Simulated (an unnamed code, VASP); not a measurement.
# CdS: VASP beside the unnamed code, part 2 of 2

One calculation is typed for both programs; each brings its own data sets. How far apart do they land? The cell is taken from a series of runs on this material, whose earlier steps may have relaxed, scaled, displaced or heated it; both programs get it as it stands.

VASP 6.6.1 and the unnamed code.

So far. Step 2 (unnamed code: single point, HSE06): The run ends at a pressure of 4.21 GPa, with forces up to 0.010 eV/Å.

### Step 3. VASP: single point, HSE06

Level of this step: HSE06; plane waves and PAW (Cd, S) (VASP).

The same cell, functional, mesh and smearing now go to VASP, with its own data sets.

Lines of VASP's logs that name or quote its potential files are left out.

The run reads the wave functions of an earlier VASP run, which isn't shown here.

INCAR

```
SYSTEM = CdS
PREC = Accurate
ENCUT = 400
EDIFF = 1E-06
NELM = 100
ISMEAR = -1
SIGMA = 0.02
LREAL = .FALSE.
ALGO = Normal
LHFCALC = .TRUE.
AEXX = 0.25
GGA = PE
HFSCREEN = 0.208
LASPH = .TRUE.
NBANDS = 24
PRECFOCK = Fast
LORBIT = 11
LWAVE = .FALSE.
LCHARG = .FALSE.
KPAR = 8
ISIF = 2
```

POSCAR

```
CdS
1.0
    4.0005186200      0.0000000000      0.0000000000
   -2.0002593100      3.4645507532      0.0000000000
    0.0000000000      0.0000000000      6.9004389573
Cd S
2 2
Direct
    0.3333333333      0.6666666667      0.9931120553
    0.6666666667      0.3333333333      0.4931120553
    0.6666666667      0.3333333333      0.1302409447
    0.3333333333      0.6666666667      0.6302409447
```

KPOINTS

```
Automatic mesh
0
Gamma
5 5 3
0 0 0
```

The projector-augmented-wave data sets are Cd and S (PBE family, release 64).

Run with:

```
mpirun -np 8 vasp_std
```

Numbers of over 12 decimals in the logs are rounded to 6 here.

Output:

```text
[banner, memory and clock lines left out]
running    8 mpi-ranks, on    1 nodes
 distrk:  each k-point on    1 cores,    8 groups
 distr:  one band on    1 cores,    1 groups

 POSCAR found type information on POSCAR CdS
 POSCAR found :  2 types and       4 ions
|                                                                             |
|           W    W    AA    RRRRR   N    N  II  N    N   GGGG   !!!           |
|           W    W   A  A   R    R  NN   N  II  NN   N  G    G  !!!           |
|           W    W  A    A  R    R  N N  N  II  N N  N  G       !!!           |
|           W WW W  AAAAAA  RRRRR   N  N N  II  N  N N  G  GGG   !            |
|           WW  WW  A    A  R   R   N   NN  II  N   NN  G    G                |
|           W    W  A    A  R    R  N    N  II  N    N   GGGG   !!!           |
|                                                                             |
|     For optimal performance we recommend to set                             |
|       NCORE = 2 up to number-of-cores-per-socket                            |
|     NCORE specifies how many cores store one orbital (NPAR=cpu/NCORE).      |
|     This setting can greatly improve the performance of VASP for DFT.       |
|     The default, NCORE=1 might be grossly inefficient on modern             |
|     multi-core architectures or massively parallel machines. Do your        |
|     Unfortunately you need to use the default for GW and RPA                |
|     calculations (for HF NCORE is supported but not extensively tested      |
|     yet).                                                                   |
|                                                                             |

 LDA part: xc-table for (Slater+PW92), standard interpolation
 found WAVECAR, reading the header
 POSCAR, INCAR and KPOINTS ok, starting setup
 FFT: planning ... GRIDC
 FFT: planning ... GRID_SOFT
 FFT: planning ... GRID
 reading WAVECAR
 the WAVECAR file was read successfully
 initial charge from wavefunction
 entering main loop
       N       E                     dE             d eps       ncg     rms          rms(c)
DAV:   1    -0.151036972865E+02   -0.15104E+02   -0.79106E-01   480   0.760E+00    0.245E+00
DAV:   2    -0.151097476360E+02   -0.60503E-02   -0.89854E-02   552   0.340E+00    0.139E+00
DAV:   3    -0.151080388745E+02    0.17088E-02   -0.76941E-03   568   0.933E-01    0.896E-01
DAV:   4    -0.151077460732E+02    0.29280E-03   -0.83881E-04   552   0.239E-01    0.545E-01
DAV:   5    -0.151076700477E+02    0.76026E-04   -0.11741E-04   560   0.667E-02    0.326E-01
DAV:   6    -0.151076461104E+02    0.23937E-04   -0.18438E-05   560   0.285E-02    0.191E-01
DAV:   7    -0.151076360852E+02    0.10025E-04   -0.35516E-06   560   0.145E-02    0.110E-01
DAV:   8    -0.151076323414E+02    0.37438E-05   -0.16780E-06   472   0.944E-03    0.638E-02
DAV:   9    -0.151076310087E+02    0.13327E-05   -0.71931E-07   392   0.617E-03    0.375E-02
DAV:  10    -0.151076305049E+02    0.50381E-06   -0.26029E-07   328   0.382E-03
   1 F= -.15107631E+02 E0= -.15107631E+02  d E =-.759815E-11
```

Parts of OUTCAR (step 3):

```text
ion  position               nearest neighbor table
   1  0.333  0.667  0.993-   3 2.50   3 2.50   3 2.50   4 2.50
   2  0.667  0.333  0.493-   4 2.50   4 2.50   4 2.50   3 2.50
   3  0.667  0.333  0.130-   1 2.50   1 2.50   1 2.50   2 2.50
   4  0.333  0.667  0.630-   2 2.50   2 2.50   2 2.50   1 2.50

  LATTYP: Found a hexagonal cell.
 ALAT       =     4.0005186200
 C/A-ratio  =     1.7248860992

 Subroutine GETGRP returns: Found 12 space group operations
 (whereof  6 operations were pure point group operations)

The static configuration has the point symmetry C_3v.
 The point group associated with its full space group is C_6v.

 Found     10 irreducible k-points:

   k-points           NKPTS =     10   k-points in BZ     NKDIM =     75   number of bands    NBANDS=     24

   dimension x,y,z NGX =    28 NGY =   28 NGZ =   48
   dimension x,y,z NGXF=    56 NGYF=   56 NGZF=   96

   ENCUT  =  400.0 eV  29.40 Ry    5.42 a.u.   6.52  6.52 11.25*2*pi/ulx,y,z

   NELECT =      36.0000    total number of electrons

 k-points in reciprocal lattice and weights: Automatic mesh
   0.00000000  0.00000000  0.00000000       0.013
   0.20000000  0.00000000  0.00000000       0.080
   0.40000000  0.00000000  0.00000000       0.080
   0.20000000  0.20000000  0.00000000       0.080
   0.40000000  0.20000000  0.00000000       0.080
   0.00000000  0.00000000  0.33333333       0.027
   0.20000000  0.00000000  0.33333333       0.160
   0.40000000  0.00000000  0.33333333       0.160
   0.20000000  0.20000000  0.33333333       0.160
   0.40000000  0.20000000  0.33333333       0.160

  exchange ACFDT corr.  =         0.00000000  see jH, gK, PRB 81, 115126

 average (electrostatic) potential at core
       1 -32.5737       2 -32.5737       3 -85.3066       4 -85.3066

 E-fermi :   1.5022

 k-point     1 :       0.0000    0.0000    0.0000
  band No.  band energies     occupation
    ...
     14       0.2586      2.00000
     15       0.2586      2.00000
     16       0.7684      2.00000
     17       1.0644      2.00000
     18       1.0644      2.00000
     19       3.2410      0.00000
     20       5.3807      0.00000
     21       8.4312      0.00000
     22       8.9216      0.00000
     23       8.9216      0.00000
    ...

 k-point     2 :       0.2000    0.0000    0.0000
  band No.  band energies     occupation
    ...
     14      -1.1901      2.00000
     15      -0.5529      2.00000
     16      -0.2184      2.00000
     17       0.4846      2.00000
     18       0.7714      2.00000
     19       4.6077      0.00000
     20       6.4757      0.00000
     21       7.7640      0.00000
     22       8.7258      0.00000
     23       9.3020      0.00000
    ...

 k-point     3 :       0.4000    0.0000    0.0000
  band No.  band energies     occupation
    ...
     14      -2.6830      2.00000
     15      -2.1163      2.00000
     16      -0.8839      2.00000
     17      -0.3657      2.00000
     18       0.3019      2.00000
     19       5.7443      0.00000
     20       6.2275      0.00000
     21       6.9702      0.00000
     22       8.3259      0.00000
     23       9.1323      0.00000
    ...

  Total        3.0686564      3.0686564      1.1960100      0.0000000      0.0000000      0.0000000
  in kB       51.4066027     51.4066027     20.0357434      0.0000000      0.0000000      0.0000000
  external PRESSURE =      40.9496496 kB  Pullay stress =       0.0000000 kB

  energy-cutoff  :      400.00
  volume of cell :       95.64
      direct lattice vectors                 reciprocal lattice vectors
     4.000518620  0.000000000  0.000000000     0.249967590  0.144318856  0.000000000
    -2.000259310  3.464550753  0.000000000     0.000000000  0.288637711  0.000000000
     0.000000000  0.000000000  6.900438957     0.000000000  0.000000000  0.144918317

 POSITION                                       TOTAL-FORCE (eV/Angst)
 -----------------------------------------------------------------------------------
     -0.00000      2.30970      6.85291        -0.000000      0.000000     -0.015615
      2.00026      1.15485      3.40269         0.000000     -0.000000     -0.015615
      2.00026      1.15485      0.89872        -0.000000      0.000000      0.015615
     -0.00000      2.30970      4.34894         0.000000     -0.000000      0.015615
 -----------------------------------------------------------------------------------
    total drift:                               -0.000000     -0.000000     -0.000342

  FREE ENERGIE OF THE ION-ELECTRON SYSTEM (eV)
  ---------------------------------------------------
  free  energy   TOTEN  =       -15.1076305049 eV

  energy  without entropy=      -15.1076305049  energy(sigma->0) =      -15.10763050

 total charge
# of ion       s       p       d       tot
------------------------------------------
    1        0.408   0.345   9.605  10.358
    2        0.408   0.345   9.605  10.358
    3        1.312   2.450   0.000   3.761
    4        1.312   2.450   0.000   3.761
--------------------------------------------------
tot          3.440   5.589  19.210  28.238

[... 3 further parts left out ...]
```

The run ends at a pressure of 4.09 GPa, with forces up to 0.016 eV/Å.

### Step 4. Comparison

Known differences besides the potentials themselves: exact exchange at q = 0 is treated differently, which shows on coarse meshes; VASP keeps PBE cores, the unnamed code makes them for the functional; the data sets hold 52 valence electrons in the unnamed code (on its PAW soft_1 files) and 36 in VASP; the cutoff is 600 eV in the unnamed code and 400 eV in VASP; VASP takes a coarser grid for exact exchange (PRECFOCK = Fast). Total energies have different zeros and are not compared.

The two programs side by side:

| quantity | unnamed code | VASP | difference |
| --- | --- | --- | --- |
| pressure (GPa) | 4.21 | 4.09 | +0.12 |
| gap on the k mesh (eV) | 2.173 | 2.177 | -0.004 |

The largest component of a force difference here is 5 meV/Å. A gap on the mesh is an upper bound, since the band edges may lie between its points.

### Step 5. Summary of results

| Quantity | Value |
| --- | --- |
| difference in gap on the k mesh (single point, HSE06) | -0.0036 eV |

**Reading.** The difference in gap on the k mesh is -0.0036 eV (single point, HSE06), within the 0.08 eV picked in this series as the mark of a large difference. The data sets hold unlike numbers of valence electrons (52 in the unnamed code and 36 in VASP), so part of the differences may come from the potentials. How closely two codes agree says nothing of how well the functional describes the real material.

[Lines on the potential files, build, host, timing and source positions are cut from VASP's logs without a mark.]

[Logs are printed without paths, hosts, clocks, repeated set-up lines and the standing remarks that a program may print on its own settings, such as how far it seeks lower states.]

[Hosts, paths, dates, database ids (printed as entryN), source tags and the programs' standing remarks are cut or masked in the printed files.]

[VASP runs that did not converge can be left out without a line of their own.]
